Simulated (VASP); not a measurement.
Calculation: PBE GGA, VASP's PBE PAW potentials (set 64) (plane waves; VASP).

Input for VASP

### POSCAR
```
OSi62
1
   10.9370747000     0.0000000000     0.0000000000
    0.0000000000    10.9370747000     0.0000000000
    0.0000000000     0.0000000000    10.9370747000
Si O
62 1
Direct
  0.5002980443   0.9981952932   0.0015450654
  0.6286820601   0.1238572208   0.1257941766
  0.7505911159   0.2503667453   0.9981173791
  0.8753046925   0.3742988125   0.1243972076
  0.7554615403   0.9961484300   0.2442144388
  0.8737677696   0.1239440779   0.3710779121
  0.0010413760   0.9995491220   0.9986092110
  0.1263551689   0.1248716107   0.1251338872
  0.2551430448   0.2512239383   0.0057683657
  0.3890236556   0.3721756143   0.1391769872
  0.5019814825   0.4971672563   0.0027608475
  0.6266935122   0.6253946308   0.1246201026
  0.7516017985   0.7471584028   0.9947849623
  0.8789566662   0.8693970787   0.1208369900
  0.2525009299   0.0003577026   0.2492749464
  0.3795784848   0.1236755595   0.3771278523
  0.5207198651   0.2461584015   0.2666107396
  0.7541998199   0.5023932275   0.2457874620
  0.8753780069   0.6255562698   0.3732147615
  0.4978131981   0.9940771976   0.5020972500
  0.6226346493   0.1239250373   0.6199992270
  0.7329074832   0.2465186943   0.4787714072
  0.8605655751   0.3722030336   0.6108105393
  0.7504257894   0.0004574738   0.7470655213
  0.8745706268   0.1248690118   0.8732502018
  0.0001180406   0.5005328910   0.9997822207
  0.1333142229   0.6190369473   0.1311819375
  0.2503765582   0.7467169392   0.0017544905
  0.3752535924   0.8723930806   0.1261764173
  0.0014623390   0.2503845862   0.2491327941
  0.1273026525   0.3745614007   0.3756468918
  0.2663430357   0.4995664629   0.2651643680
  0.3942813169   0.6311962124   0.3949029672
  0.5032400605   0.7501999620   0.2509501307
  0.6278318597   0.8774902198   0.3719234830
  0.9981313895   0.9985241583   0.4996241688
  0.1211883392   0.1234973838   0.6259351005
  0.2479348948   0.2450858118   0.4990192075
  0.3596901472   0.3575173282   0.6399638988
  0.6050206546   0.6311747266   0.6054707362
  0.7489295212   0.7503400384   0.4964990397
  0.8735412623   0.8725456527   0.6244663681
  0.2464969400   0.0007694032   0.7532879684
  0.3739164936   0.1233866776   0.8785481514
  0.5006562622   0.2451533379   0.7517623546
  0.6241304618   0.3746128473   0.8723267639
  0.7346348284   0.4995311251   0.7333509109
  0.8687961829   0.6189924202   0.8667133694
  0.0051203257   0.7472664949   0.2482827295
  0.1267704981   0.8752089794   0.3749648908
  0.9970070759   0.4971462393   0.4979218373
  0.1223396634   0.6220408176   0.6245400584
  0.2487694855   0.7494842287   0.5032612417
  0.3698442166   0.8748687380   0.6301148899
  0.9940540904   0.2514065827   0.7447427327
  0.1237284881   0.3740462181   0.8762477200
  0.2479464563   0.4997372892   0.7518608935
  0.3753388174   0.6220098865   0.8774173336
  0.4967196055   0.7494295867   0.7511073733
  0.6250625490   0.8750266250   0.8729429453
  0.9979249827   0.7468352991   0.7494672716
  0.1237322819   0.8712598655   0.8760093918
  0.4994810516   0.5841896931   0.5003285102
```

**INCAR**
```
ALGO  =  Fast
EDIFF  =  1E-6
ENCUT  =  400
GGA  =  PE
ISMEAR  =  0
ISPIN  =  2
ISYM  =  0
LASPH  =  .True.
LCHARG  =  .False.
LHYPERFINE  =  .True.
LORBIT  =  11
LREAL  =  Auto
LWAVE  =  .True.
MAGMOM  =  63*0.0317
NELM  =  100
NELMIN  =  4
NUPDOWN  =  2
PREC  =  Normal
SIGMA  =  0.05
SYSTEM  =  OSi62
```

### KPOINTS
```
Regular mesh
0
gamma
 1 1 1
```

POTCAR, in this order: Si O (PBE.64 set). Program: vasp_gam. Read from the step before: WAVECAR.

What VASP printed:

File OSZICAR:
```
       N       E                     dE             d eps       ncg     rms          rms(c)
DAV:   1    -0.334617541991E+03   -0.33462E+03   -0.15852E-05   928   0.116E-02    0.429E-03
RMM:   2    -0.334617541418E+03    0.57325E-06   -0.48025E-06   494   0.411E-03    0.244E-03
RMM:   3    -0.334617541382E+03    0.35674E-07   -0.42459E-06   535   0.281E-03    0.222E-03
RMM:   4    -0.334617541306E+03    0.76347E-07   -0.56082E-07   355   0.130E-03
   1 F= -.33461754E+03 E0= -.33461753E+03  d E =-.148678E-04  mag=     2.0000
```

File OUTCAR:
```
------------------------ aborting loop because EDIFF is reached ----------------------------------------
  FORCE on cell =-STRESS in cart. coord.  units (eV):
  Direction    XX          YY          ZZ          XY          YZ          ZX
  --------------------------------------------------------------------------------------
  Total       -7.7794268      4.0827910     -7.7981771     -1.5446096      1.5824066    -12.1129502
  in kB       -9.5269667      4.9999331     -9.5499289     -1.8915846      1.9378722    -14.8339557
  external PRESSURE =      -4.6923208 kB  Pullay stress =       0.0000000 kB
  volume of cell :     1308.29
      direct lattice vectors                 reciprocal lattice vectors
    10.937074700  0.000000000  0.000000000     0.091432127  0.000000000  0.000000000
     0.000000000 10.937074700  0.000000000     0.000000000  0.091432127  0.000000000
     0.000000000  0.000000000 10.937074700     0.000000000  0.000000000  0.091432127
 POSITION                                       TOTAL-FORCE (eV/Angst)
 -----------------------------------------------------------------------------------
      5.47180     10.91734      0.01690        -0.003624     -0.001645     -0.007530
      6.87594      1.35464      1.37582         0.013691     -0.014547     -0.005935
      8.20927      2.73828     10.91648        -0.010501      0.004414      0.004127
      9.57327      4.09373      1.36054         0.018303     -0.019039     -0.025284
      8.26254     10.89495      2.67099        -0.014201     -0.002493      0.023485
      9.55646      1.35559      4.05851         0.012814     -0.015130     -0.015018
      0.01139     10.93214     10.92186         0.006573     -0.006358     -0.003277
      1.38196      1.36573      1.36860         0.021774      0.007192      0.009031
      2.79052      2.74765      0.06309         0.003630      0.001128     -0.011204
      4.25478      4.07051      1.52219        -0.010666      0.018391     -0.017079
      5.49021      5.43756      0.03020        -0.010938     -0.001420      0.004378
      6.85419      6.83999      1.36298        -0.008758      0.002791      0.003470
      8.22033      8.17173     10.88004        -0.006750     -0.015497      0.005037
      9.61321      9.50866      1.32160        -0.003220     -0.016125      0.009118
      2.76162      0.00391      2.72634         0.011534     -0.010446      0.009131
      4.15148      1.35265      4.12468        -0.010640     -0.007717      0.002490
      5.69515      2.69225      2.91594        -0.002686      0.014032     -0.010938
      8.24874      5.49471      2.68820        -0.014737     -0.021904      0.015726
      9.57407      6.84176      4.08188        -0.009148     -0.008701      0.002106
      5.44462     10.87230      5.49148        -0.014872      0.014364     -0.001731
      6.80980      1.35538      6.78098         0.000788     -0.008196      0.019911
      8.01586      2.69619      5.23636         0.020075      0.010551      0.003216
      9.41207      4.07081      6.68048         0.016991      0.012473      0.000154
      8.20746      0.00500      8.17071        -0.013286     -0.011551     -0.005986
      9.56524      1.36570      9.55080        -0.002095      0.006710     -0.020004
      0.00129      5.47437     10.93469         0.007748      0.006313      0.003977
      1.45807      6.77045      1.43475        -0.023144      0.010772      0.005872
      2.73839      8.16690      0.01919        -0.001026     -0.009633      0.000694
      4.10418      9.54143      1.38000         0.010576      0.011575      0.010828
      0.01599      2.73847      2.72478         0.006747      0.000507      0.011175
      1.39232      4.09661      4.10848        -0.004570      0.001124     -0.001951
      2.91301      5.46380      2.90012         0.008686     -0.006546      0.007856
      4.31228      6.90344      4.31908        -0.041975      0.014182     -0.039895
      5.50397      8.20499      2.74466        -0.015221      0.001176     -0.004855
      6.86664      9.59718      4.06775         0.007437      0.005509     -0.009255
     10.91664     10.92093      5.46443        -0.000260     -0.010393     -0.011569
      1.32545      1.35070      6.84590        -0.001746      0.007647      0.007490
      2.71168      2.68052      5.45781         0.008078      0.016086      0.009812
      3.93396      3.91019      6.99933         0.007671      0.015660     -0.002906
      6.61716      6.90321      6.62208         0.029807      0.022353      0.039989
      8.19110      8.20653      5.43025        -0.002889     -0.009231      0.016897
      9.55399      9.54310      6.82984        -0.002264      0.008783     -0.003925
      2.69596      0.00842      8.23877         0.006556     -0.004516     -0.009394
      4.08955      1.34949      9.60875         0.001678      0.002339      0.011010
      5.47571      2.68126      8.22208        -0.006396      0.012549     -0.006450
      6.82616      4.09717      9.54070        -0.000952     -0.003345      0.009212
      8.03476      5.46341      8.02071         0.000791      0.009244      0.003757
      9.50209      6.76997      9.47931        -0.021921      0.003761     -0.001174
      0.05600      8.17291      2.71549        -0.000404     -0.013705      0.006149
      1.38650      9.57223      4.10102         0.010570     -0.010857     -0.001042
     10.90434      5.43733      5.44581         0.002653      0.004864      0.010706
      1.33804      6.80331      6.83064         0.001681      0.007195      0.003891
      2.72081      8.19716      5.50421        -0.005520      0.000078      0.000407
      4.04501      9.56850      6.89161         0.005462      0.005173     -0.007082
     10.87204      2.74965      8.14531         0.011610     -0.002084     -0.004359
      1.35323      4.09097      9.58359        -0.005112     -0.012480     -0.003301
      2.71181      5.46566      8.22316         0.012892      0.022914     -0.013576
      4.10511      6.80297      9.59638        -0.003802      0.002305     -0.002818
      5.43266      8.19657      8.21492        -0.005501     -0.007003     -0.007579
      6.83636      9.57023      9.54744        -0.001912     -0.002671     -0.008741
     10.91438      8.16819      8.19698         0.003697     -0.014364     -0.008622
      1.35327      9.52903      9.58098         0.000133      0.001723      0.003683
      5.46286      6.38933      5.47213         0.010089     -0.018283     -0.002312
 -----------------------------------------------------------------------------------
    total drift:                                0.048342     -0.001097     -0.027202
  FREE ENERGIE OF THE ION-ELECTRON SYSTEM (eV)
  ---------------------------------------------------
  free  energy   TOTEN  =      -334.6175413061 eV

  energy  without entropy=     -334.6175264383  energy(sigma->0) =     -334.61753387

 total charge

# of ion       s       p       d       tot
------------------------------------------
    1        0.750   0.927   0.000   1.677
    2        0.741   0.939   0.000   1.680
    3        0.738   0.942   0.000   1.680
    4        0.740   0.943   0.000   1.683
    5        0.739   0.951   0.000   1.691
    6        0.741   0.939   0.000   1.680
    7        0.739   0.941   0.000   1.681
    8        0.738   0.943   0.000   1.682
    9        0.745   0.911   0.000   1.656
   10        0.745   0.901   0.000   1.646
   11        0.739   0.944   0.000   1.682
   12        0.741   0.937   0.000   1.678
   13        0.744   0.932   0.000   1.676
   14        0.738   0.946   0.000   1.683
   15        0.743   0.932   0.000   1.675
   16        0.742   0.934   0.000   1.676
   17        0.777   0.829   0.000   1.606
   18        0.778   0.875   0.000   1.652
   19        0.741   0.937   0.000   1.678
   20        0.739   0.949   0.000   1.688
   21        0.742   0.934   0.000   1.676
...
```
(Selected blocks of OUTCAR.)

**OUTCAR**
```
 val. band max:        5.7125120649   @ k =   0.0000   0.0000   0.0000

 cond. band min:       5.6685359232   @ k =   0.0000   0.0000   0.0000


 Fermi energy:         5.8530571406

 spin component 1

 k-point     1 :       0.0000    0.0000    0.0000
  band No.  band energies     occupation
      1     -14.6758      1.00000
      2      -6.3404      1.00000
      3      -5.3911      1.00000
      4      -5.3763      1.00000
      5      -5.3347      1.00000
      6      -5.3294      1.00000
      7      -5.2784      1.00000
      8      -5.1116      1.00000
      9      -4.7888      1.00000
     10      -4.4556      1.00000
     11      -4.4405      1.00000
     12      -4.4347      1.00000
     13      -4.4031      1.00000
     14      -4.4021      1.00000
     15      -4.3849      1.00000
     16      -4.3744      1.00000
     17      -4.3532      1.00000
     18      -4.3370      1.00000
     19      -4.2506      1.00000
     20      -4.2070      1.00000
     21      -4.1983      1.00000
     22      -4.0802      1.00000
     23      -3.8411      1.00000
     24      -3.2782      1.00000
     25      -3.0439      1.00000
     26      -2.3832      1.00000
     27      -2.3338      1.00000
     28      -2.3311      1.00000
     29      -2.3293      1.00000
     30      -2.3121      1.00000
     31      -2.2411      1.00000
     32      -2.2099      1.00000
     33      -2.2017      1.00000
     34      -2.1997      1.00000
     35      -2.1851      1.00000
     36      -2.1615      1.00000
     37      -2.1479      1.00000
     38      -2.0926      1.00000
     39      -2.0822      1.00000
     40      -2.0769      1.00000
     41      -1.6002      1.00000
     42      -1.5426      1.00000
     43      -1.5163      1.00000
     44      -1.4129      1.00000
     45      -0.9976      1.00000
     46      -0.9697      1.00000
     47      -0.3306      1.00000
     48      -0.1756      1.00000
     49      -0.1056      1.00000
...
```

This is a single-point run at fixed positions and cell: the electronic loop converged, and no relaxation was done. NUPDOWN = 2 holds the neutral defect in a triplet, which need not be its ground state. At this cut-off the stress carries a Pulay error, which pulls relaxed volumes low.  The supercell is sampled at Γ alone, which is coarse: total energies, pressure and levels can be off, energies of defects by several tenths of an eV.

The cell is a supercell with a defect, built from Si (diamond): O_Si-vac_Si.
